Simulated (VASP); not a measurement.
# TiBr3 (Pm-3m) in VASP: a series of runs

TiBr3 is run at these levels: PBEsol; tasks: single point.

All numbers are computed with VASP 6.6.1; they aren't measurements. Logs are shortened: lines on timing, memory, paths and dates and some standing lists are left out, and cuts for length are marked.

**1. The cell of the first run**

Symmetry: Pm-3m, No. 221, cubic system. The conventional cell has a = 4.968 Å, b = 4.968 Å, c = 4.968 Å, α = 90.00°, β = 90.00°, γ = 90.00°. Within 3.3 Å of Ti (site symmetry m-3m) lie 6 Br at 2.48 Å. Within 3.3 Å of Br (site symmetry 4/mmm) lie 2 Ti at 2.48 Å.

**2. Single point, PBEsol, collinear spin (30.66 Å³/atom)**

INCAR reads:

```
PREC = Accurate
ENCUT = 520
EDIFF = 1E-6
ISMEAR = 0
SIGMA = 0.05
LREAL = False
LASPH = True
NELM = 150
ALGO = Normal
ISIF = 2
LWAVE = False
LCHARG = False
ISPIN = 2
MAGMOM = 0.44 0 0 0
LORBIT = 11
LMAXMIX = 4
GGA = PS
NBANDS = 28
```

KPOINTS reads:

```
Automatic mesh
0
Gamma
  6 6 6
```

POSCAR reads:

```
TiBr3
1.0
    4.9684555629      0.0000000000      0.0000000000
    0.0000000000      4.9684555629      0.0000000000
    0.0000000000      0.0000000000      4.9684555629
Ti Br
1 3
Direct
    0.0000000000      0.0000000000      0.0000000000
    0.5000000000      0.0000000000      0.0000000000
    0.0000000000      0.0000000000      0.5000000000
    0.0000000000      0.5000000000      0.0000000000
```

Potentials or basis: VASP PAW PBE potentials, release 64 (Ti_sv, Br).

Command:

```sh
$ cat potpaw_PBE.64/Ti_sv/POTCAR potpaw_PBE.64/Br/POTCAR > POTCAR
$ mpirun -np 1 vasp_std > vasp.out
```

OUTCAR:

```text
PREC = Accurate
   ENCUT = 520
   EDIFF = 1E-6
   ISMEAR = 0
   LREAL = False
   LASPH = True
   NELM = 150
   ISIF = 2
   ISPIN = 2
   LORBIT = 11
   GGA = PS

 ion  position               nearest neighbor table
   1  0.000  0.000  0.000-   2 2.48   3 2.48   4 2.48   3 2.48   4 2.48   2 2.48
   2  0.500  0.000  0.000-   1 2.48   1 2.48
   3  0.000  0.000  0.500-   1 2.48   1 2.48
   4  0.000  0.500  0.000-   1 2.48   1 2.48

  LATTYP: Found a simple cubic cell.
 ALAT       =     4.9684555629

  Lattice vectors:

 A1 = (   4.9684555629,   0.0000000000,   0.0000000000)
 A2 = (   0.0000000000,   4.9684555629,   0.0000000000)
 A3 = (   0.0000000000,   0.0000000000,   4.9684555629)

Analysis of symmetry for initial positions (statically):
=====================================================================
 Subroutine PRICEL returns:
 Original cell was already a primitive cell.

 Routine SETGRP: Setting up the symmetry group for a
 simple cubic supercell.

 Subroutine GETGRP returns: Found 48 space group operations
 (whereof 48 operations were pure point group operations)
 out of a pool of 48 trial point group operations.

The static configuration has the point symmetry O_h .

Analysis of symmetry for dynamics (positions and initial velocities):
=====================================================================
 Subroutine PRICEL returns:
 Original cell was already a primitive cell.

 Routine SETGRP: Setting up the symmetry group for a
 simple cubic supercell.

 Subroutine GETGRP returns: Found 48 space group operations
 (whereof 48 operations were pure point group operations)
 out of a pool of 48 trial point group operations.

The dynamic configuration has the point symmetry O_h .

Analysis of structural, dynamic, and magnetic symmetry:
=====================================================================
 Subroutine PRICEL returns:
 Original cell was already a primitive cell.

 Routine SETGRP: Setting up the symmetry group for a
 simple cubic supercell.

 Subroutine GETGRP returns: Found 48 space group operations
 (whereof 48 operations were pure point group operations)
 out of a pool of 48 trial point group operations.

The overall configuration has the point symmetry O_h .

 Subroutine INISYM returns: Found 48 space group operations
 (whereof 48 operations are pure point group operations),
 and found     1 'primitive' translations

----------------------------------------------------------------------------------------

                                     Primitive cell

  volume of cell :     122.6491

  direct lattice vectors                    reciprocal lattice vectors
     4.968455563  0.000000000  0.000000000     0.201269788  0.000000000  0.000000000
     0.000000000  4.968455563  0.000000000     0.000000000  0.201269788  0.000000000
     0.000000000  0.000000000  4.968455563     0.000000000  0.000000000  0.201269788

  length of vectors
     4.968455563  4.968455563  4.968455563     0.201269788  0.201269788  0.201269788

  position of ions in fractional coordinates (direct lattice)
     0.000000000  0.000000000  0.000000000
     0.500000000  0.000000000  0.000000000
     0.000000000  0.000000000  0.500000000
     0.000000000  0.500000000  0.000000000

  ion indices of the primitive-cell ions
   primitive index   ion index
                 1           1
                 2           2
                 3           3
                 4           4

----------------------------------------------------------------------------------------

 KPOINTS: Automatic mesh

Automatic generation of k-mesh.
 Grid dimensions read from file:
 generate k-points for:    6    6    6

 Generating k-lattice:

  Cartesian coordinates                     Fractional coordinates (reciprocal lattice)
     0.033544965  0.000000000  0.000000000     0.166666667  0.000000000  0.000000000
     0.000000000  0.033544965  0.000000000     0.000000000  0.166666667  0.000000000
     0.000000000  0.000000000  0.033544965     0.000000000  0.000000000  0.166666667

  Length of vectors
     0.033544965  0.033544965  0.033544965

  Shift w.r.t. Gamma in fractional coordinates (k-lattice)
     0.000000000  0.000000000  0.000000000

 Subroutine IBZKPT returns following result:
 ===========================================

 Found     20 irreducible k-points:

 Following reciprocal coordinates:
            Coordinates               Weight
  0.000000  0.000000  0.000000      1.000000
  0.166667  0.000000  0.000000      6.000000
  0.333333  0.000000  0.000000      6.000000
  0.500000  0.000000  0.000000      3.000000
  0.166667  0.166667  0.000000     12.000000
  0.333333  0.166667  0.000000     24.000000
[... 12 lines left out ...]
  0.500000  0.500000  0.333333      6.000000
  0.500000  0.500000  0.500000      1.000000
   k-points           NKPTS =     20   k-points in BZ     NKDIM =     20   number of bands    NBANDS=     28
   number of dos      NEDOS =    301   number of ions     NIONS =      4
   total plane-waves  NPLWV =  64000
   dimension x,y,z NGX =    40 NGY =   40 NGZ =   40
   dimension x,y,z NGXF=    80 NGYF=   80 NGZF=   80
   ions per type =               1   3
   NGX,Y,Z   is equivalent  to a cutoff of  13.38, 13.38, 13.38 a.u.
   NGXF,Y,Z  is equivalent  to a cutoff of  26.77, 26.77, 26.77 a.u.
 SYSTEM =  unknown system
   PREC   = accura    normal or accurate (medium, high low for compatibility)
   ISTART =      0    job   : 0-new  1-cont  2-samecut
   ICHARG =      2    charge: 1-file 2-atom 10-const
   ISPIN  =      2    spin polarized calculation?
   LNONCOLLINEAR =      F non collinear calculations
   LSORBIT =      F    spin-orbit coupling
   LASPH  =      T    aspherical Exc in radial PAW
   ENCUT  =  520.0 eV  38.22 Ry    6.18 a.u.   9.24  9.24  9.24*2*pi/ulx,y,z
   NELM   =    150;   NELMIN=  2; NELMDL= -5     # of ELM steps
   EDIFF  = 0.1E-05   stopping-criterion for ELM
   LREAL  =      F    real-space projection
   EDIFFG = 0.1E-04   stopping-criterion for IOM
   NSW    =      0    number of steps for IOM
   IBRION =     -1    ionic relax: 0-MD 1-quasi-New 2-CG
   NFREE  =      0    steps in history (QN), initial steepest desc. (CG)
   ISIF   =      2    stress and relaxation
   ISYM   =      2    0-nonsym 1-usesym 2-fastsym
   POTIM  = 0.5000    time-step for ionic-motion
   TEBEG  =    0.0;   TEEND  =   0.0 temperature during run
   PSTRESS=    0.0 pullay stress
   NELECT =      33.0000    total number of electrons
   NUPDOWN=      -1.0000    fix difference up-down
   EMIN   =  10.00;   EMAX   =-10.00  energy-range for DOS
   EFERMI =   0.00;   METHOD = LEGACY
   ISMEAR =     0;   SIGMA  =   0.05  broadening in eV -4-tet -1-fermi 0-gaus
   EFERMI_NEDOS =   21; number of points for ismear=-14 and -15
   IALGO  =     38    algorithm
   IMIX   =      4    mixing-type and parameters
     AMIX     =   0.40;   BMIX     =  1.00
     AMIX_MAG =   1.60;   BMIX_MAG =  1.00
  volume/ion in A,a.u.               =      30.66       206.92
  Fermi-wavevector in a.u.,A,eV,Ry     =   1.056878  1.997209 15.197578  1.116990
  Thomas-Fermi vector in A             =   2.192130
   LORBIT       =     11    0 simple, 1 ext, 2 COOP (PROOUT), +10 PAW based schemes
   GGA     = PS    functional components
   LHFCALC =     F    Hartree Fock is set to
   AEXX    =    0.0000 exact exchange contribution
   IVDW    =     0    specifies the selected vdW correction
   LEPSILON=     F    determine dielectric tensor
   LRPA    =     F    only Hartree local field effects (RPA)
 spin polarized calculation
 Gauss-broadening in eV      SIGMA  =   0.05
  energy-cutoff  :      520.00
  volume of cell :      122.65
 maximum number of plane-waves:      3362
 NGX is ok and might be reduce to    40
   NGX = 19   NGY = 19   NGZ = 19

 number of electron      32.9999983 magnetization       0.5001371

 Free energy of the ion-electron system (eV)
  ---------------------------------------------------
  ext. energy  EPLUGINS =         0.00000000
  ---------------------------------------------------
  free energy    TOTEN  =       -17.93600025 eV

  energy without entropy =      -17.93147190  energy(sigma->0) =      -17.93373608

 E-fermi :   2.1105     XC(G=0):  -8.0957

 val. band max:        2.1019946224   @ k =   0.1667   0.0000   0.0000
 cond. band min:       2.1144856851   @ k =   0.3333   0.1667   0.0000
 fundamental gap:      0.0124910627
 Fermi energy:         2.1105268512

 spin component 1

 k-point     1 :       0.0000    0.0000    0.0000
  band No.  band energies     occupation
      1     -56.1089      1.00000
      2     -32.4903      1.00000
      3     -32.4903      1.00000
      4     -32.4903      1.00000
      5     -14.2898      1.00000
      6     -13.3101      1.00000
[... 20 lines left out ...]
     27      10.1400      0.00000
[... 566 lines left out ...]
      5     -13.4218      1.00000
      6     -13.4218      1.00000
[... 20 lines left out ...]
     27      11.3616      0.00000
     28      11.3616      0.00000
 Fermi energy:         2.1105268512

 spin component 2

 k-point     1 :       0.0000    0.0000    0.0000
  band No.  band energies     occupation
      1     -55.6952      1.00000
      2     -32.0775      1.00000
      3     -32.0775      1.00000
      4     -32.0775      1.00000
      5     -14.2794      1.00000
      6     -13.3092      1.00000
[... 20 lines left out ...]
     27      10.2772      0.00000
[... 567 lines left out ...]
      6     -13.4195      1.00000
[... 20 lines left out ...]
     27      11.3894      0.00000
     28      11.3894      0.00000

------------------------ aborting loop because EDIFF is reached ----------------------------------------

  FORCE on cell =-STRESS in cart. coord.  units (eV):
  Direction    XX          YY          ZZ          XY          YZ          ZX
  --------------------------------------------------------------------------------------
  -------------------------------------------------------------------------------------
  Total        1.5510143      1.5510143      1.5510143     -0.0000000     -0.0000000     -0.0000000
  in kB       20.2610601     20.2610601     20.2610601     -0.0000000     -0.0000000     -0.0000000
  external PRESSURE =      20.2610601 kB  Pullay stress =       0.0000000 kB

 VOLUME and BASIS-vectors are now :
 -----------------------------------------------------------------------------
  energy-cutoff  :      520.00
  volume of cell :      122.65
      direct lattice vectors                 reciprocal lattice vectors
     4.968455563  0.000000000  0.000000000     0.201269788  0.000000000  0.000000000
     0.000000000  4.968455563  0.000000000     0.000000000  0.201269788  0.000000000
     0.000000000  0.000000000  4.968455563     0.000000000  0.000000000  0.201269788

 POSITION                                       TOTAL-FORCE (eV/Angst)
 -----------------------------------------------------------------------------------
      0.00000      0.00000      0.00000         0.000000      0.000000      0.000000
      2.48423      0.00000      0.00000         0.000000      0.000000      0.000000
      0.00000      0.00000      2.48423         0.000000      0.000000      0.000000
      0.00000      2.48423      0.00000         0.000000      0.000000      0.000000
 -----------------------------------------------------------------------------------
    total drift:                               -0.000000     -0.000000     -0.000000

  FREE ENERGIE OF THE ION-ELECTRON SYSTEM (eV)
  ---------------------------------------------------
  free  energy   TOTEN  =       -17.9360002534 eV

  energy  without entropy=      -17.9314719014  energy(sigma->0) =      -17.93373608

 total charge

# of ion       s       p       d       tot
------------------------------------------
    1        2.156   6.132   1.903  10.191
    2        1.599   3.273   0.023   4.895
    3        1.599   3.273   0.023   4.895
    4        1.599   3.273   0.023   4.895
--------------------------------------------------
tot          6.955  15.950   1.972  24.876

 magnetization (x)

# of ion       s       p       d       tot
------------------------------------------
    1        0.003   0.003   0.415   0.421
    2       -0.001  -0.008   0.004  -0.004
    3       -0.001  -0.008   0.004  -0.004
    4       -0.001  -0.008   0.004  -0.004
--------------------------------------------------
tot          0.002  -0.020   0.427   0.408
```

Run time: 4.2 min. Hardware: 1 thread of Intel Xeon 8259CL, shared host; peak memory 0.34 GiB.

Results:

```yaml
Free_energy: -17.9360 eV
Pressure: 2.0 GPa
Net_moment: 0.50 μB per cell
Site_moments: Ti +0.42; Br -0.00 μB
Valence_electrons_inside_the_program's_atomic_spheres: Ti 10.19; Br 4.89
```

Levels at points of the mesh, in eV from the Fermi level:
Spin up:
| k point | band 12 | band 13 | band 14 | band 15 | band 16 | band 17 | band 18 | band 19 | band 20 | band 21 |
| --- | --- | --- | --- | --- | --- | --- | --- | --- | --- | --- |
| (0.00, 0.00, 0.00) | -2.71 | -2.71 | -2.28 | -2.28 | -2.28 | -0.84 | -0.84 | -0.84 | 0.25 | 0.25 |
| (0.50, 0.00, 0.00) | -3.81 | -3.77 | -2.97 | -2.43 | -2.43 | -0.82 | 0.26 | 0.51 | 0.51 | 1.35 |
| (0.50, 0.50, 0.00) | -3.77 | -3.77 | -3.36 | -3.36 | -1.62 | 0.52 | 0.52 | 0.67 | 0.77 | 3.82 |
| (0.50, 0.50, 0.50) | -5.12 | -5.12 | -1.61 | -1.61 | -1.61 | 0.78 | 0.78 | 0.78 | 3.83 | 3.83 |
Spin down:
```
           k point  band 14  band 15  band 16  band 17  band 18  band 19
(0.00, 0.00, 0.00)    -2.28    -2.28    -2.28    -0.41    -0.41    -0.41
(0.50, 0.00, 0.00)    -2.97    -2.43    -2.43    -0.39     0.49     0.92
(0.50, 0.50, 0.00)    -3.36    -3.36    -1.62     0.90     0.93     0.93
(0.50, 0.50, 0.50)    -1.61    -1.61    -1.61     1.23     1.23     1.23
```

Caveat: a moment this small can come from the mesh or the smearing; the PAW data sets were made with another functional, which shifts forces and pressure a little; semilocal functionals often make such compounds metallic where correlation or magnetic order opens a gap, which also shifts bond lengths.

[end of part 1 of 2]
